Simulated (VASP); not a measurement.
# LaAgS2 (alpha-NaFeO2 type (invented)) in VASP: further runs

The runs below take LaAgS2 (alpha-NaFeO2 type (invented)) through single point, relaxation of the atoms, with LDA.

Program: VASP 6.6.1. These are calculated values, not measurements. Logs are shortened: lines on timing, memory, paths and dates and some standing lists are left out, and cuts for length are marked.

## Step 1: The cell of the first run

Symmetry: R-3m, No. 166, trigonal system. Conventional cell: a = 4.219 Å, b = 4.219 Å, c = 16.733 Å, α = 90.00°, β = 90.00°, γ = 120.00°. Within 3.8 Å of Ag (site symmetry -3m) lie 6 S at 2.77 Å and 6 La at 3.70 Å. Within 3.8 Å of La (site symmetry -3m) lie 6 S at 2.84 Å and 6 Ag at 3.70 Å. Within 3.9 Å of S (site symmetry 3m) lie 3 Ag at 2.77 Å and 3 La at 2.84 Å and 6 S at 3.60 to 3.81 Å.

## Step 2: Single point, LDA (strain hydro of +0.005, then relaxed in part)

Contents of INCAR:

```
ALGO = Normal
EDIFF = 1E-7
ENCUT = 520
GGA = CA
ISIF = 2
ISMEAR = 0
LASPH = T
LCHARG = F
LREAL = F
LWAVE = F
NBANDS = 25
NELM = 60
PREC = Accurate
SIGMA = 0.01
```

Contents of KPOINTS:

```
k-points
0
Gamma
  6 6 6
```

Contents of POSCAR:

```
LaAgS2
1.0
    2.1093015222      1.2178056643      5.5775143462
   -2.1093015222      1.2178056643      5.5775143462
    0.0000000000     -2.4356117406      5.5775142563
Ag La S
1 1 2
Direct
    1.0000000000      0.0000000000      0.0000000000
    0.5000000000      0.5000000000      0.5000000000
    0.2542749988      0.2542749988      0.2542749988
    0.7457250012      0.7457250012      0.7457250012
```

Potentials or basis: VASP PAW LDA potentials, release 64 (Ag, La, S).

Command:

```bash
cat potpaw_LDA.64/Ag/POTCAR potpaw_LDA.64/La/POTCAR potpaw_LDA.64/S/POTCAR > POTCAR
mpirun -np 1 vasp_std > vasp.out
```

OUTCAR:

```text
EDIFF = 1E-7
   ENCUT = 520
   GGA = CA
   ISIF = 2
   ISMEAR = 0
   LASPH = T
   LREAL = F
   NELM = 60
   PREC = Accurate

 ion  position               nearest neighbor table
   1  0.000  0.000  0.000-   4 2.77   4 2.77   3 2.77   3 2.77   4 2.77   3 2.77
   2  0.500  0.500  0.500-   3 2.84   3 2.84   4 2.84   4 2.84   3 2.84   4 2.84
   3  0.254  0.254  0.254-   1 2.77   1 2.77   1 2.77   2 2.84   2 2.84   2 2.84
   4  0.746  0.746  0.746-   1 2.77   1 2.77   1 2.77   2 2.84   2 2.84   2 2.84

  LATTYP: Found a trigonal (rhomboedric) cell.
 ALAT       =     6.0861210824
 COS(alpha) =     0.7597706030

  Lattice vectors:

 A1 = (   2.1093015222,   1.2178056643,   5.5775143462)
 A2 = (  -2.1093015222,   1.2178056643,   5.5775143462)
 A3 = (   0.0000000000,  -2.4356117406,   5.5775142563)

Analysis of symmetry for initial positions (statically):
=====================================================================
 Subroutine PRICEL returns:
 Original cell was already a primitive cell.

 Routine SETGRP: Setting up the symmetry group for a
 trigonal (rhombohedral) supercell.

 Subroutine GETGRP returns: Found 12 space group operations
 (whereof 12 operations were pure point group operations)
 out of a pool of 12 trial point group operations.

The static configuration has the point symmetry D_3d.

Analysis of symmetry for dynamics (positions and initial velocities):
=====================================================================
 Subroutine PRICEL returns:
 Original cell was already a primitive cell.

 Routine SETGRP: Setting up the symmetry group for a
 trigonal (rhombohedral) supercell.

 Subroutine GETGRP returns: Found 12 space group operations
 (whereof 12 operations were pure point group operations)
 out of a pool of 12 trial point group operations.

The dynamic configuration has the point symmetry D_3d.

 Subroutine INISYM returns: Found 12 space group operations
 (whereof 12 operations are pure point group operations),
 and found     1 'primitive' translations

----------------------------------------------------------------------------------------

                                     Primitive cell

  volume of cell :      85.9624

  direct lattice vectors                    reciprocal lattice vectors
     2.109301522  1.217805664  5.577514346     0.237045294  0.136858163  0.059763782
    -2.109301522  1.217805664  5.577514346    -0.237045294  0.136858163  0.059763782
     0.000000000 -2.435611741  5.577514256     0.000000000 -0.273716330  0.059763772

  length of vectors
     6.086121082  6.086121082  6.086121082     0.280164841  0.280164841  0.280164841

  position of ions in fractional coordinates (direct lattice)
     0.000000000  0.000000000  0.000000000
     0.500000000  0.500000000  0.500000000
     0.254274999  0.254274999  0.254274999
     0.745725001  0.745725001  0.745725001

  ion indices of the primitive-cell ions
   primitive index   ion index
                 1           1
                 2           2
                 3           3
                 4           4

----------------------------------------------------------------------------------------

 KPOINTS: k-points

Automatic generation of k-mesh.
 Grid dimensions read from file:
 generate k-points for:    6    6    6

 Generating k-lattice:

  Cartesian coordinates                     Fractional coordinates (reciprocal lattice)
     0.039507549  0.022809694  0.009960630     0.166666667  0.000000000 -0.000000000
    -0.039507549  0.022809694  0.009960630     0.000000000  0.166666667 -0.000000000
     0.000000000 -0.045619388  0.009960629    -0.000000000 -0.000000000  0.166666667

  Length of vectors
     0.046694140  0.046694140  0.046694140

  Shift w.r.t. Gamma in fractional coordinates (k-lattice)
     0.000000000  0.000000000  0.000000000

 Subroutine IBZKPT returns following result:
 ===========================================

 Found     32 irreducible k-points:

 Following reciprocal coordinates:
            Coordinates               Weight
  0.000000  0.000000  0.000000      1.000000
  0.166667 -0.000000  0.000000      6.000000
  0.333333 -0.000000  0.000000      6.000000
  0.500000 -0.000000  0.000000      3.000000
  0.166667  0.166667  0.000000      6.000000
  0.333333  0.166667  0.000000     12.000000
[... 16 lines left out ...]
  0.500000  0.500000  0.166667      6.000000
 -0.333333  0.500000  0.166667     12.000000
 [... further k-points ...]
   k-points           NKPTS =     32   k-points in BZ     NKDIM =     32   number of bands    NBANDS=     25
   number of dos      NEDOS =    301   number of ions     NIONS =      4
   total plane-waves  NPLWV = 110592
   dimension x,y,z NGX =    48 NGY =   48 NGZ =   48
   dimension x,y,z NGXF=    96 NGYF=   96 NGZF=   96
   ions per type =               1   1   2
   NGX,Y,Z   is equivalent  to a cutoff of  13.11, 13.11, 13.11 a.u.
   NGXF,Y,Z  is equivalent  to a cutoff of  26.22, 26.22, 26.22 a.u.
 SYSTEM =  unknown system
   PREC   = accura    normal or accurate (medium, high low for compatibility)
   ISTART =      0    job   : 0-new  1-cont  2-samecut
   ICHARG =      2    charge: 1-file 2-atom 10-const
   ISPIN  =      1    spin polarized calculation?
   LNONCOLLINEAR =      F non collinear calculations
   LSORBIT =      F    spin-orbit coupling
   LASPH  =      T    aspherical Exc in radial PAW
   ENCUT  =  520.0 eV  38.22 Ry    6.18 a.u.  11.32 11.32 11.32*2*pi/ulx,y,z
   NELM   =     60;   NELMIN=  2; NELMDL= -5     # of ELM steps
   EDIFF  = 0.1E-06   stopping-criterion for ELM
   LREAL  =      F    real-space projection
   EDIFFG = 0.1E-05   stopping-criterion for IOM
   NSW    =      0    number of steps for IOM
   IBRION =     -1    ionic relax: 0-MD 1-quasi-New 2-CG
   NFREE  =      0    steps in history (QN), initial steepest desc. (CG)
   ISIF   =      2    stress and relaxation
   ISYM   =      2    0-nonsym 1-usesym 2-fastsym
   POTIM  = 0.5000    time-step for ionic-motion
   TEBEG  =    0.0;   TEEND  =   0.0 temperature during run
   PSTRESS=    0.0 pullay stress
   NELECT =      34.0000    total number of electrons
   NUPDOWN=      -1.0000    fix difference up-down
   EMIN   =  10.00;   EMAX   =-10.00  energy-range for DOS
   EFERMI =   0.00;   METHOD = LEGACY
   ISMEAR =     0;   SIGMA  =   0.01  broadening in eV -4-tet -1-fermi 0-gaus
   EFERMI_NEDOS =   21; number of points for ismear=-14 and -15
   IALGO  =     38    algorithm
   IMIX   =      4    mixing-type and parameters
     AMIX     =   0.40;   BMIX     =  1.00
     AMIX_MAG =   1.60;   BMIX_MAG =  1.00
  volume/ion in A,a.u.               =      21.49       145.03
  Fermi-wavevector in a.u.,A,eV,Ry     =   1.201706  2.270895 19.648139  1.444097
  Thomas-Fermi vector in A             =   2.337508
   LORBIT       =      0    0 simple, 1 ext, 2 COOP (PROOUT), +10 PAW based schemes
   GGA     = CA    functional components
   LHFCALC =     F    Hartree Fock is set to
   AEXX    =    0.0000 exact exchange contribution
   IVDW    =     0    specifies the selected vdW correction
   LEPSILON=     F    determine dielectric tensor
   LRPA    =     F    only Hartree local field effects (RPA)
 non-spin polarized calculation
 Gauss-broadening in eV      SIGMA  =   0.01
  energy-cutoff  :      520.00
  volume of cell :       85.96
 maximum number of plane-waves:      2332
 NGX is ok and might be reduce to    48
   NGX = 23   NGY = 23   NGZ = 23

 number of electron      34.0000003 magnetization

 Free energy of the ion-electron system (eV)
  ---------------------------------------------------
  ext. energy  EPLUGINS =         0.00000000
  ---------------------------------------------------
  free energy    TOTEN  =       -24.08172528 eV

  energy without entropy =      -24.08172528  energy(sigma->0) =      -24.08172528

 E-fermi :   6.5982     XC(G=0): -10.7537

 val. band max:        6.5305696885   @ k =   0.3333   0.3333   0.0000
 cond. band min:       8.6239478910   @ k =   0.3333   0.3333   0.0000
 fundamental gap:      2.0933782025
 Fermi energy:         6.5981654047

 k-point     1 :       0.0000    0.0000    0.0000
  band No.  band energies     occupation
      1     -24.8470      2.00000
      2      -9.1230      2.00000
      3      -8.5262      2.00000
      4      -8.5262      2.00000
      5      -5.7589      2.00000
      6      -4.0000      2.00000
[... 17 lines left out ...]
     24       9.9955      0.00000
     25      10.0351      0.00000

 k-point     2 :       0.1667   -0.0000    0.0000
  band No.  band energies     occupation
      1     -24.8356      2.00000
      2      -9.0538      2.00000
      3      -8.8017      2.00000
      4      -8.5620      2.00000
      5      -5.4064      2.00000
      6      -4.2462      2.00000
[... 17 lines left out ...]
     24       9.9860      0.00000
     25      10.0613      0.00000

 k-point     3 :       0.3333   -0.0000    0.0000
  band No.  band energies     occupation
      1     -24.8126      2.00000
      2      -9.2504      2.00000
      3      -8.8806      2.00000
      4      -8.6319      2.00000
      5      -5.1056      2.00000
      6      -4.3593      2.00000
[... 17 lines left out ...]
     24       9.9941      0.00000
     25      10.1231      0.00000

 k-point     4 :       0.5000   -0.0000    0.0000
  band No.  band energies     occupation
      1     -24.8011      2.00000
      2      -9.4341      2.00000
      3      -8.7888      2.00000
      4      -8.6661      2.00000
      5      -5.2258      2.00000
      6      -4.1553      2.00000
[... 17 lines left out ...]
     24      10.0043      0.00000
     25      10.1871      0.00000
[... 477 lines left out ...]
 k-point    22 :      -0.1667    0.3333    0.1667
  band No.  band energies     occupation
      1     -24.8011      2.00000
      2      -9.3242      2.00000
      3      -8.8435      2.00000
      4      -8.7710      2.00000
      5      -4.8937      2.00000
      6      -4.4619      2.00000
[... 17 lines left out ...]
     24       9.9576      0.00000
     25      10.2235      0.00000

 k-point    23 :       0.5000    0.5000    0.1667
  band No.  band energies     occupation
      1     -24.8124      2.00000
      2      -9.2557      2.00000
      3      -8.9068      2.00000
      4      -8.6332      2.00000
      5      -4.9790      2.00000
      6      -4.4094      2.00000
[... 17 lines left out ...]
     24      10.0570      0.00000
     25      10.1279      0.00000

 k-point    24 :      -0.3333    0.5000    0.1667
  band No.  band energies     occupation
      1     -24.8010      2.00000
      2      -9.3182      2.00000
      3      -8.8644      2.00000
      4      -8.7709      2.00000
      5      -4.9599      2.00000
      6      -4.3388      2.00000
[... 17 lines left out ...]
     24      10.0150      0.00000
     25      10.1972      0.00000

 [... further k-points ...]

------------------------ aborting loop because EDIFF is reached ----------------------------------------

  FORCE on cell =-STRESS in cart. coord.  units (eV):
  Direction    XX          YY          ZZ          XY          YZ          ZX
  --------------------------------------------------------------------------------------
  -------------------------------------------------------------------------------------
  Total       -0.7321018     -0.7321018     -0.5132417      0.0000000     -0.0000000      0.0000000
  in kB      -13.6449955    -13.6449955     -9.5658559      0.0000000     -0.0000001      0.0000000
  external PRESSURE =     -12.2852823 kB  Pullay stress =       0.0000000 kB

 VOLUME and BASIS-vectors are now :
 -----------------------------------------------------------------------------
  energy-cutoff  :      520.00
  volume of cell :       85.96
      direct lattice vectors                 reciprocal lattice vectors
     2.109301522  1.217805664  5.577514346     0.237045294  0.136858163  0.059763782
    -2.109301522  1.217805664  5.577514346    -0.237045294  0.136858163  0.059763782
     0.000000000 -2.435611741  5.577514256     0.000000000 -0.273716330  0.059763772

 POSITION                                       TOTAL-FORCE (eV/Angst)
 -----------------------------------------------------------------------------------
      0.00000      0.00000      0.00000         0.000000      0.000000     -0.000000
      0.00000     -0.00000      8.36627        -0.000000     -0.000000     -0.000000
      0.00000     -0.00000      4.25467         0.000000      0.000000     -0.006746
      0.00000     -0.00000     12.47788         0.000000     -0.000000      0.006746
 -----------------------------------------------------------------------------------
    total drift:                               -0.000000     -0.000000     -0.000000

  FREE ENERGIE OF THE ION-ELECTRON SYSTEM (eV)
  ---------------------------------------------------
  free  energy   TOTEN  =       -24.0817252788 eV

  energy  without entropy=      -24.0817252788  energy(sigma->0) =      -24.08172528
```

It took 2.5 min on 1 thread of Intel Xeon Platinum 8259CL at 2.50GHz (Skylake/Cascade Lake), shared host; peak memory 0.31 GiB.

Results:

```yaml
Free_energy: -24.0817 eV
Pressure: -1.2 GPa
Largest_force: 0.007 eV/Å
Band_gap_on_the_k_mesh: 2.09 eV
```

Forces in eV/Å, atoms in the order of the input:
```
Ag   0.000  0.000  0.000
La   0.000  0.000  0.000
S    0.000  0.000 -0.007
S    0.000  0.000  0.007
```

Stress tensor (GPa, compression positive):
```
-1.36  0.00  0.00
 0.00 -1.36  0.00
 0.00  0.00 -0.96
```

Levels at points of the mesh, in eV from the valence-band top:
```csv
k point,band 14,band 15,band 16,band 17,band 18,band 19,band 20,band 21
"(0.00, 0.00, 0.00)",-1.36,-1.22,-1.22,-0.50,2.45,2.80,3.05,3.05
"(0.50, 0.00, 0.00)",-2.93,-2.56,-0.23,-0.03,2.66,2.85,3.05,3.16
"(0.50, 0.50, 0.00)",-2.05,-1.14,-0.91,-0.42,2.20,2.85,2.99,3.11
"(0.50, 0.50, 0.50)",-2.36,-2.23,-0.05,-0.05,2.38,2.62,2.62,2.96
```

Caveat: the cell differs from its parent crystal (strain hydro of +0.005, then relaxed in part); spin-orbit coupling is left out, which moves the levels of the heavy elements.

## Step 3: Single point, LDA

This run uses another cell than the first one, of 21.17 Å³/atom.

Contents of INCAR:

```
SYSTEM = LaAgS2
  PREC = Accurate
  ENCUT = 520
  EDIFF = 1E-7
  ISMEAR = 0
  SIGMA = 0.01
  LREAL = .False.
  LASPH = .True.
  NELM = 80
  ALGO = Normal
  ISIF = 2
  LWAVE = .False.
  LCHARG = .False.
  GGA = CA
  NBANDS = 25
```

Contents of KPOINTS:

```
Automatic mesh
0
Gamma
  9 9 9
  0 0 0
```

Contents of POSCAR:

```
LaAgS2
1.0
    2.0988074848      1.2117469297      5.5497655187
   -2.0988074848      1.2117469297      5.5497655187
    0.0000000000     -2.4234942693      5.5497654291
Ag La S
1 1 2
Direct
    1.0000000000      0.0000000000      0.0000000000
    0.5000000000      0.5000000000      0.5000000000
    0.2546520149      0.2546520149      0.2546520149
    0.7453479851      0.7453479851      0.7453479851
```

Potentials or basis: VASP PAW LDA potentials, release 64 (Ag, La, S).

Command:

```bash
cat potpaw_LDA.64/Ag/POTCAR potpaw_LDA.64/La/POTCAR potpaw_LDA.64/S/POTCAR > POTCAR
mpirun -np 1 vasp_std > vasp.out
```

It took 6.7 min on 1 thread of Intel Xeon Platinum 8259CL at 2.50GHz (Skylake/Cascade Lake), shared host; peak memory 0.41 GiB.

It converged, with:

* Free energy: -24.0871 eV
* Pressure: 0.0 GPa
* Largest force: 0.007 eV/Å
* Band gap on the k mesh: 1.93 eV (least direct gap 1.99 eV)

Forces in eV/Å, atoms in the order of the input:
```
Ag   0.000  0.000  0.000
La   0.000  0.000  0.000
S    0.000  0.000 -0.007
S    0.000  0.000  0.007
```

Levels at points of the mesh, in eV from the valence-band top:
| k point | band 14 | band 15 | band 16 | band 17 | band 18 | band 19 | band 20 | band 21 |
| --- | --- | --- | --- | --- | --- | --- | --- | --- |
| (0.00, 0.00, 0.00) | -1.47 | -1.34 | -1.34 | -0.61 | 2.43 | 2.72 | 2.96 | 2.96 |

Caveat: spin-orbit coupling is left out, which moves the levels of the heavy elements; an odd mesh through Γ misses points on the zone boundary, where band edges can lie.

(Continued in part 2 of 2.)
